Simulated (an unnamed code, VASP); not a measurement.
**CaF2 in two plane-wave programs**

Aim: how closely do two programs agree when they are given the same cell, functional and k mesh? The structure shown is the end of the unnamed-code relaxation below.

Main program and level: unnamed code; plane waves, with VASP 6.6.1 beside it; PBEsol.

## 1. Starting point

It takes space group I4/mmm (No. 139, tetragonal). Conventional cell: a = 3.809 Å, b = 3.809 Å, c = 5.583 Å, α = 90.00°, β = 90.00°, γ = 90.00°. Nearest to Ca lie 8 F at 2.36 Å. F has 4 Ca at 2.36 Å nearest. Farther neighbours and most contacts between anions are not listed.

## 2. The unnamed code: relaxation, PBEsol

The unnamed code runs on its PAW soft_1 files.

This run makes the geometry at which the two programs are then compared.

The input, input.yaml:

```yaml
crystal:
  lattice:
    - [3.803706625, 0.0, 0.0]
    - [0.0, 3.803706625, 0.0]
    - [0.0, 0.0, 5.58250009]
  atoms:
    - { symbol: Ca, position: [0.0, 0.0, 0.0] }
    - { symbol: Ca, position: [0.5, 0.5, 0.5] }
    - { symbol: F, position: [0.5, 0.0, 0.25] }
    - { symbol: F, position: [0.5, 0.0, 0.75] }
    - { symbol: F, position: [0.0, 0.5, 0.75] }
    - { symbol: F, position: [0.0, 0.5, 0.25] }
kpoints:
  mp_grid: { grid: [7, 7, 5] }
scf:
  occupations: { method: fermi_dirac, width: 0.02 }
hamiltonian:
  xc: pbesol
  pseudopotentials: { kind: paw, paw: { folder: soft_1 }, xc_functional: pbe }
basis:
  ecutwfc: 600
output:
  forces: true
  stress: true
relax:
  f_tol: 0.005
  max_steps: 70
  cell: { stress_tol: 0.02, p_target: 0, fix: [c, alpha, beta, gamma] }
```

Run with:

```
dft run input.yaml --threads 4 --pin off --max-ram 10240MiB --backend cpu --events-out ev --progress --plain --runs-dir out
```

Numbers of over 12 decimals in the logs are rounded to 6 here.

The log of the run:

```text
Engine: dft, aarch64-unknown-linux-gnu
Pseudopotentials: kind: paw
Pseudopotential: Ca, paw, valence charge 10, recommended cutoff 420 eV (normal), soft_1/Ca.paw
Pseudopotential: F, paw, valence charge 7, recommended cutoff 420 eV (normal), soft_1/F.paw
Functional definition: PBEsol
  exchange = pbesol_x
  correlation = pbesol_c
Crystal: 6 atoms, lattice volume = 80.769 Å³
Basis set: ecut = 600 eV, 2743 PW (Γ), exchange–correlation on 64×64×90 points (8 copies of the dense FFT grid, shifted against one another)
Bands: 30, of which v1, the nominal top of the filled ones, is band 24 counted from 1 (23 counted from 0)
Symmetry: 32 space group operations
Space group: I4/mmm (ITA 139), of the structure as read, at distance tolerance 4.3e-5 Å
k-points: 30 of 245
Non-local potential: Ca, projectors of the file, l = 0: 3, l = 1: 2, l = 2: 2
Non-local potential: F, projectors of the file, l = 0: 2, l = 1: 2, l = 2: 1
PAW form: soft (Blöchl's): semilocal exchange-correlation on the pseudo side does not see the compensation charge
PAW frozen core: Ca, regenerated for the run's functional, and the local potential with it (the file was generated under x = pbe(κ = 0.804, μ = 0.219515), c = pbe(β = 0.066725))
PAW frozen core: F, regenerated for the run's functional, and the local potential with it (the file was generated under x = pbe(κ = 0.804, μ = 0.219515), c = pbe(β = 0.066725))
PAW one-centre angular grid: Ca, 110 points (default); XC on 64 Gauss nodes
PAW one-centre angular grid: F, 110 points (default); XC on 64 Gauss nodes
Initial density: superposition of atomic densities (chi_scale 0.1, normalization cell, long waves kept (reshape's long-wave potential 0.00 eV rms))
Initial wavefunctions: pseudopotential atomic-orbital guess
Functional: x = pbesol(κ = 0.804, μ = 0.123457), c = pbesol(β = 0.046)
SCF iter   1: F=—  HF=-6808.314356 eV  |F-HF|=—  |Δ(HF+E_count)|=         —  Δρ=1.73e-1  dr2=2.29e1  ethr=3.10e-3  ⟨swp⟩=9.4  Hψ=4996  notcnv=0
preconditioner: auto → Resta (q_TF=auto, 2.502 Å⁻¹)  ε∞=4.2  [insulator: Δε(μ)=3.941 eV  Ē_g=15.440 eV  σ=0.020 eV  W_gap=1.00  n_scr=20 (ndim 8)  ℏωp=27.4 eV  f_vac=0.000  D(μ)=0.00/eV (n_scr^D=0)  ε∞_Penn≈4.2]
SCF iter   2: F=—  HF=-6802.487866 eV  |F-HF|=—  |Δ(HF+E_count)|=    5.83e0  Δρ=6.55e-2  dr2=2.44e0  ethr=3.10e-3  ⟨swp⟩=4.0  Hψ=2434  notcnv=0  defer=48
SCF iter   3: F=—  HF=-6801.933747 eV  |F-HF|=—  |Δ(HF+E_count)|=   5.54e-1  Δρ=2.22e-2  dr2=6.28e-1  ethr=3.10e-3  ⟨swp⟩=2.2  Hψ=1673  notcnv=0  defer=48
SCF iter   4: F=—  HF=-6801.770646 eV  |F-HF|=—  |Δ(HF+E_count)|=   1.63e-1  Δρ=6.78e-3  dr2=6.83e-2  ethr=1.31e-3  ⟨swp⟩=3.3  Hψ=1819  notcnv=0  defer=48
SCF iter   5: F=—  HF=-6801.771413 eV  |F-HF|=—  |Δ(HF+E_count)|=   7.68e-4  Δρ=1.34e-3  dr2=1.97e-3  ethr=1.42e-4  ⟨swp⟩=3.4  Hψ=1837  notcnv=0  defer=46
SCF iter   6: F=—  HF=-6801.775589 eV  |F-HF|=—  |Δ(HF+E_count)|=   4.18e-3  Δρ=3.70e-4  dr2=1.25e-4  ethr=4.10e-6  ⟨swp⟩=3.1  Hψ=1632  notcnv=0  defer=45
SCF iter   7: F=—  HF=-6801.775950 eV  |F-HF|=—  |Δ(HF+E_count)|=   3.61e-4  Δρ=6.28e-5  dr2=2.00e-6  ethr=2.60e-7  ⟨swp⟩=2.2  Hψ=1631  notcnv=0  defer=45
SCF iter   8: F=—  HF=-6801.776023 eV  |F-HF|=—  |Δ(HF+E_count)|=   7.33e-5  Δρ=1.23e-5  dr2=9.65e-8  ethr=2.08e-10  ⟨swp⟩=3.0  Hψ=3922  notcnv=0
SCF iter   9: F=-6801.776023 eV  HF=-6801.776023 eV  |F-HF|=1.39e-9  |Δ(HF+E_count)|=   1.41e-7  Δρ=1.31e-6  dr2=1.27e-9  ethr=2.01e-10  ⟨swp⟩=2.0  Hψ=3238  notcnv=0
SCF 1 converged in 9 iterations: F = -6801.776023 eV  dr2 = 1.27e-9
  greatest PAW one-centre occupation: 0.995 electrons in one spin orbital (limit 2), on the Ca atom at site 1 (counted from 0), in its partial waves of l = 0
relax step   1: F+E_penalty+E_count = -6801.77602324 eV  Δ(F+E_penalty+E_count) = +0.000e0 eV  max|allowed force component| = 3.469e-18 eV/Å  Δτ_max = 0.0000 Å  P = -1.199 GPa  Ω = 80.769 Å³  fix = [c, alpha, beta, gamma]  reactions: c -4.136 GPa  (9 SCF iters, dr2 threshold 1.00e-7 eV, accepted)
[...]
relax step   2: F+E_penalty+E_count = -6801.77618743 eV  Δ(F+E_penalty+E_count) = -1.642e-4 eV  max|allowed force component| = 1.185e-17 eV/Å  Δτ_max = 0.0000 Å  P = -1.394 GPa  Ω = 80.965 Å³  energy of the carried Pulay correction = -1.412e-5 eV  fix = [c, alpha, beta, gamma]  reactions: c -4.227 GPa  (5 SCF iters, dr2 threshold 1.82e-7 eV, accepted)
[...]
relax step   3: F+E_penalty+E_count = -6801.77618743 eV  Δ(F+E_penalty+E_count) = +5.713e-9 eV  max|allowed force component| = 3.180e-18 eV/Å  Δτ_max = 0.0000 Å  P = -1.411 GPa  Ω = 80.982 Å³  energy of the carried Pulay correction = -1.538e-5 eV  fix = [c, alpha, beta, gamma]  reactions: c -4.235 GPa  (5 SCF iters, dr2 threshold 1.21e-9 eV, accepted)
[...]
relax step   4: F+E_penalty+E_count = -6801.77620631 eV  Δ(F+E_penalty+E_count) = -1.888e-5 eV  max|allowed force component| = 4.048e-18 eV/Å  Δτ_max = 0.0000 Å  P = -1.411 GPa  Ω = 80.982 Å³  fix = [c, alpha, beta, gamma]  reactions: c -4.235 GPa  stress off target by 6.99e-4 GPa on what of the cell is left free  SCF on the basis re-selected at this cell (its energy is not comparable with the rows above)  (5 SCF iters)
basis re-selected at this cell: Δ(F+E_penalty+E_count) = -1.888e-5 eV, ΔP = +0.000 GPa vs the last step (what re-selecting the basis moved, of the pressure what is left beyond the Pulay correction that the steps carried, after the strain that the cell walked since its last selection, with what the two solves' SCF thresholds leave and, on support functions, any second-order correction that the steps lacked; it is no m [...]
SCF converged after 5 iterations
Free energy (F): -6801.776206 eV
Harris-Foulkes:  -6801.776206 eV  (|F-HF|=3.64e-12)
Internal energy: -6801.776206 eV  (E = F + TS)
E sigma→0 (E₀):  -6801.776206 eV
Fermi energy:    6.887874 eV
--- Per-component energies (eV) ---
  E_band       = -372.177569
  E_kinetic    = 1300.196504
  E_local      = -3585.408731  (includes V_loc(G=0)·N_el)
  E_nonlocal   = 532.028066
  E_hartree    = 1263.991562
  E_xc         = -559.768679
  E_vxc        = -711.743797  (∫ρ·V_xc dr)
  E_paw        = -2479.632225  (= ΣΔE_a)
  E_vpaw       = -435.233540  (= ΣTr[D̂ρ^β])
  E_aug_tail   = 0.000688  (compensation charges beyond the density's cutoff)
  E_ewald      = -3273.590752
  E_core_change = 0.407360  (= ΣΔE_core)
  E_smearing   = -0.000000  (= −TS)
  E_closure    = -0.000000  (closes the sum)
  Σ components = -6801.776206   (vs F -6801.776206, Δ=0.00e0)
--- Forces (eV/Å), atoms counted from 1 ---
  atom   1  Ca     0.00000000     0.00000000     0.00000000
  atom   2  Ca     0.00000000     0.00000000    -0.00000000
  atom   3  F      0.00000000     0.00000000     0.00000000
  atom   4  F      0.00000000     0.00000000    -0.00000000
  atom   5  F      0.00000000     0.00000000    -0.00000000
  atom   6  F      0.00000000     0.00000000     0.00000000
  max |Σ_I F_I| component: 6.94e-18 eV/Å
--- Stress (GPa, compression-positive) ---
        0.000699       0.000000       0.000000
        0.000000       0.000699       0.000000
        0.000000       0.000000      -4.235089
  P = ⅓ Tr σ = -1.4112 GPa (-14.112 kbar)
--- Relaxed structure (3 steps of the walk, 3 accepted, 1 SCFs on fresh bases) ---
  F+E_penalty+E_count = -6801.77620631 eV   max|allowed force component| = 4.048e-18 eV/Å   (the final SCF, on the basis selected at the relaxed cell)
  cell:  # Å, volume = 80.9820 Å³
    - [3.808728, 0, 0.0]
    - [0, 3.808728, 0.0]
    - [0.0, 0.0, 5.58250009]
  atoms:
    - { symbol: Ca, position: [0, 0, 0] }
    - { symbol: Ca, position: [0.5, 0.5, 0.5] }
    - { symbol: F, position: [0.5, 0, 0.25] }
    - { symbol: F, position: [0.5, 0, 0.75] }
    - { symbol: F, position: [0, 0.5, 0.75] }
    - { symbol: F, position: [0, 0.5, 0.25] }
```

Together with a second run for the bands (not shown), it took 9.9 s on 4 threads of Arm Neoverse V1, shared host.

In the SCF lines HF is the Harris–Foulkes energy and dr2 the Hartree energy of the density residual, in eV; the loop may stop once dr2 is under the threshold and the program's other checks hold. Hψ counts applications of the Hamiltonian.

## 3. VASP: single point, PBEsol

The same cell, functional, mesh and smearing now go to VASP, with its own data sets.

Lines of VASP's logs that name or quote its potential files are left out.

The input, INCAR:

```
PREC = Accurate ; ENCUT = 520
EDIFF = 1E-6 ; ISMEAR = -1
SIGMA = 0.02 ; LREAL = False
LASPH = True ; NELM = 80
ALGO = Normal ; ISIF = 2
LWAVE = False ; LCHARG = True
GGA = PS ; LELF = True
LVHAR = True ; NBANDS = 33
```

The input, POSCAR:

```
CaF2
1.0
    3.8087276776      0.0000000000      0.0000000000
    0.0000000000      3.8087276776      0.0000000000
    0.0000000000      0.0000000000      5.5825000900
Ca F
2 4
Direct
    0.0000000000      0.0000000000      0.0000000000
    0.5000000000      0.5000000000      0.5000000000
    0.5000000000      0.0000000000      0.2500000000
    0.5000000000      0.0000000000      0.7500000000
    0.0000000000      0.5000000000      0.7500000000
    0.0000000000      0.5000000000      0.2500000000
```

The input, KPOINTS:

```
regular mesh
0
Gamma
  7 7 5
```

PAW data sets: Ca_sv and F (PBE family, release 64).

Run with:

```
mpirun -np 1 vasp_std > vasp.out
```

The log of the run:

```text
[banner, memory and clock lines left out]
POSCAR found type information on POSCAR CaF
 POSCAR found :  2 types and       6 ions
|                                                                             |
|                                                                             |
|     You enforced a specific xc type in the INCAR file but a different       |
|     [... a line on the potential file left out ...]
|     I HOPE YOU KNOW WHAT YOU ARE DOING!                                     |
|                                                                             |

 LDA part: xc-table for (Slater+PW92), standard interpolation
 POSCAR, INCAR and KPOINTS ok, starting setup
 FFT: planning ... GRIDC
 FFT: planning ... GRID_SOFT
 FFT: planning ... GRID
 WAVECAR not read
 entering main loop
N       E                     dE             d eps       ncg     rms          rms(c)
DAV:   1     0.502536002838E+03    0.50254E+03   -0.26064E+04  1980   0.149E+03
DAV:   2    -0.502258793018E+01   -0.50756E+03   -0.48859E+03  2579   0.421E+02
DAV:   3    -0.357273102936E+02   -0.30705E+02   -0.30553E+02  2416   0.110E+02
DAV:   4    -0.379341679172E+02   -0.22069E+01   -0.22049E+01  3544   0.177E+01
DAV:   5    -0.379502991858E+02   -0.16131E-01   -0.16131E-01  2382   0.183E+00    0.104E+01
DAV:   6    -0.357481833400E+02    0.22021E+01   -0.97643E+00  2350   0.169E+01    0.442E+00
DAV:   7    -0.357473848044E+02    0.79854E-03   -0.52029E-01  2888   0.420E+00    0.234E+00
DAV:   8    -0.357637319856E+02   -0.16347E-01   -0.62240E-02  2364   0.215E+00    0.400E-01
DAV:   9    -0.357717989789E+02   -0.80670E-02   -0.18397E-02  2536   0.821E-01    0.168E-01
DAV:  10    -0.357742416248E+02   -0.24426E-02   -0.40911E-03  2742   0.305E-01    0.764E-02
DAV:  11    -0.357742076753E+02    0.33950E-04   -0.35797E-04  2656   0.132E-01    0.218E-02
DAV:  12    -0.357742252854E+02   -0.17610E-04   -0.62497E-05  2887   0.446E-02    0.447E-03
DAV:  13    -0.357742264894E+02   -0.12039E-05   -0.53904E-06  2464   0.134E-02    0.551E-03
DAV:  14    -0.357742257093E+02    0.78008E-06   -0.11348E-06  1688   0.891E-03
   1 F= -.35774226E+02 E0= -.35774226E+02  d E =-.267235E-13
```

Hardware: 1 MPI rank of an x86-64 processor (model not recorded), shared host.

Parts of OUTCAR (step 3):

```text
 ion  position               nearest neighbor table
   1  0.000  0.000  0.000-   3 2.36   4 2.36   5 2.36   6 2.36   5 2.36   6 2.36   3 2.36   4 2.36

   2  0.500  0.500  0.500-   3 2.36   4 2.36   5 2.36   6 2.36   3 2.36   4 2.36   5 2.36   6 2.36

   3  0.500  0.000  0.250-   1 2.36   2 2.36   2 2.36   1 2.36
   4  0.500  0.000  0.750-   1 2.36   2 2.36   2 2.36   1 2.36
   5  0.000  0.500  0.750-   1 2.36   2 2.36   1 2.36   2 2.36
   6  0.000  0.500  0.250-   1 2.36   2 2.36   1 2.36   2 2.36

   2 primitive cells build up your supercell.

   2 primitive cells build up your supercell.

----------------------------------------------------------------------------------------

  volume of cell :      40.4910

  direct lattice vectors                    reciprocal lattice vectors
     1.904363839 -1.904363839 -2.791250045     0.262554870  0.000000000 -0.179131211
    -1.904363839  1.904363839 -2.791250045     0.000000000  0.262554870 -0.179131211
     1.904363839  1.904363839  2.791250045     0.262554870  0.262554870  0.000000000

 Following reciprocal coordinates:
            Coordinates               Weight
  0.000000  0.000000  0.000000      1.000000
  0.142857  0.000000  0.000000      4.000000
  0.285714  0.000000  0.000000      4.000000
  0.428571  0.000000  0.000000      4.000000
  0.142857  0.142857  0.000000      4.000000
  0.285714  0.142857  0.000000      8.000000
[...]
25       7.3708      0.00000
     26       7.5029      0.00000
     27       8.4669      0.00000
     28       8.6045      0.00000
     29       8.8399      0.00000
     30       8.9014      0.00000
     31       8.9877      0.00000
     32       9.3098      0.00000
     33       9.9166      0.00000

 k-point    19 :       0.4286    0.2857    0.2000
  band No.  band energies     occupation
      1     -36.7972      2.00000
      2     -36.7920      2.00000
      3     -21.0790      2.00000
      4     -21.0133      2.00000
      5     -20.6547      2.00000
      6     -20.4806      2.00000
      7     -17.9593      2.00000
      8     -17.9440      2.00000
      9     -17.8490      2.00000
     10     -17.7396      2.00000
     11     -17.3681      2.00000
     12     -17.3668      2.00000
     13      -3.4723      2.00000
     14      -3.3108      2.00000
     15      -2.9142      2.00000
     16      -2.8303      2.00000
     17      -2.7112      2.00000
     18      -2.6088      2.00000
     19      -1.6934      2.00000
     20      -1.6513      2.00000
     21      -1.5212      2.00000
     22      -1.4807      2.00000
     23      -1.3208      2.00000
     24      -1.1858      2.00000
     25       7.3004      0.00000
     26       7.3428      0.00000
     27       8.7208      0.00000
     28       8.7305      0.00000
     29       8.7738      0.00000
     30       8.9529      0.00000
     31       9.2417      0.00000
     32       9.3492      0.00000
     33       9.9004      0.00000

 k-point    20 :       0.4286    0.4286    0.2000
  band No.  band energies     occupation
      1     -36.7911      2.00000
      2     -36.7893      2.00000
      3     -21.1256      2.00000
      4     -21.1022      2.00000
      5     -20.5620      2.00000
      6     -20.4965      2.00000
      7     -17.9625      2.00000
      8     -17.9543      2.00000
      9     -17.8911      2.00000
     10     -17.8466      2.00000
     11     -17.2757      2.00000
     12     -17.2746      2.00000
     13      -3.6979      2.00000
     14      -3.6423      2.00000
     15      -2.9199      2.00000
     16      -2.8426      2.00000
     17      -2.6012      2.00000
     18      -2.5948      2.00000
     19      -1.6994      2.00000
     20      -1.6907      2.00000
     21      -1.3462      2.00000
     22      -1.2629      2.00000
     23      -1.1212      2.00000
     24      -1.0146      2.00000
     25       7.1011      0.00000
     26       7.1148      0.00000
     27       8.6262      0.00000
     28       8.7041      0.00000
     29       8.9217      0.00000
     30       8.9233      0.00000
     31       9.5004      0.00000
     32       9.5947      0.00000
     33       9.8638      0.00000

 k-point    21 :       0.0000    0.0000    0.4000
  band No.  band energies     occupation
      1     -36.8223      2.00000
      2     -36.8081      2.00000
      3     -21.1611      2.00000
      4     -21.0384      2.00000
      5     -20.2539      2.00000
      6     -20.1712      2.00000
      7     -17.9330      2.00000
      8     -17.9330      2.00000
      9     -17.9014      2.00000
     10     -17.9014      2.00000
     11     -17.5942      2.00000
     12     -17.3731      2.00000
     13      -3.1025      2.00000
     14      -3.0924      2.00000
     15      -3.0924      2.00000
     16      -2.9385      2.00000
     17      -2.9385      2.00000
     18      -2.5390      2.00000
     19      -2.3988      2.00000
     20      -1.9359      2.00000
     21      -1.2584      2.00000
     22      -1.2584      2.00000
     23      -1.2215      2.00000
     24      -1.2215      2.00000
     25       7.1395      0.00000
     26       7.2730      0.00000
     27       8.0395      0.00000
     28       8.4745      0.00000
     29       8.7343      0.00000
     30       9.0055      0.00000
     31       9.0231      0.00000
     32       9.5825      0.00000
     33       9.9222      0.00000

 [... further k-points ...]

------------------------ aborting loop because EDIFF is reached ----------------------------------------

  FORCE on cell =-STRESS in cart. coord.  units (eV):
  Direction    XX          YY          ZZ          XY          YZ          ZX
  --------------------------------------------------------------------------------------
  augment   125.26716   125.26716   125.07212     0.00000     0.00000     0.00000
  -------------------------------------------------------------------------------------
  Total        0.1375177      0.1375177     -1.9864067      0.0000000     -0.0000000      0.0000000
  in kB        2.7206989      2.7206989    -39.2997841      0.0000000     -0.0000000      0.0000000
  external PRESSURE =     -11.2861288 kB  Pullay stress =       0.0000000 kB

 VOLUME and BASIS-vectors are now :
 -----------------------------------------------------------------------------
  energy-cutoff  :      520.00
  volume of cell :       80.98
      direct lattice vectors                 reciprocal lattice vectors
     3.808727678  0.000000000  0.000000000     0.262554870  0.000000000  0.000000000
     0.000000000  3.808727678  0.000000000     0.000000000  0.262554870  0.000000000
     0.000000000  0.000000000  5.582500090     0.000000000  0.000000000  0.179131211

 POSITION                                       TOTAL-FORCE (eV/Angst)
 -----------------------------------------------------------------------------------
      0.00000      0.00000      0.00000        -0.000000     -0.000000      0.000000
      1.90436      1.90436      2.79125        -0.000000     -0.000000      0.000000
      1.90436      0.00000      1.39563         0.000000     -0.000000     -0.000000
      1.90436      0.00000      4.18688        -0.000000     -0.000000      0.000000
      0.00000      1.90436      4.18688         0.000000      0.000000      0.000000
      0.00000      1.90436      1.39563        -0.000000      0.000000     -0.000000
 -----------------------------------------------------------------------------------
    total drift:                                0.000000     -0.000000      0.000000

  FREE ENERGIE OF THE ION-ELECTRON SYSTEM (eV)
  ---------------------------------------------------
  free  energy   TOTEN  =       -35.7742257093 eV

  energy  without entropy=      -35.7742257093  energy(sigma->0) =      -35.77422571

[... 3 further parts left out ...]
```

The run ends at a pressure of -1.13 GPa.

## 4. Differences

Known differences besides the potentials themselves: the cutoff is 600 eV in the unnamed code and 520 eV in VASP; the unnamed code makes its cores anew for this functional, VASP keeps those of its PBE data sets; the unnamed code's pressure holds a Pulay correction, VASP's none. Total energies have different zeros and are not compared.

Both answers:

```csv
quantity,unnamed code,VASP,difference
pressure (GPa),-1.41,-1.13,-0.28
gap on the k mesh (eV),7.062,7.042,+0.020
```

A gap on the mesh is an upper bound, since the band edges may lie between its points.

## 5. Summary of results

| Property | Result |
| --- | --- |
| difference in gap on the k mesh (single point, PBEsol) | 0.020 eV |

**Reading.** The difference in gap on the k mesh is 0.020 eV (single point, PBEsol), within the 0.08 eV picked in this series as the mark of a large difference. Such differences can come from data sets, numerical settings and the points named under the comparisons, not from the functional's error against experiment.

[Lines on the potential files, build, host, timing and source positions are cut from VASP's logs without a mark.]

[Logs are printed without paths, hosts, clocks, repeated set-up lines and the standing remarks that a program may print on its own settings, such as how far it seeks lower states.]

[Hosts, paths, dates, database ids (printed as entryN), source tags and the programs' standing remarks are cut or masked in the printed files.]

[VASP runs that did not converge can be left out without a line of their own.]
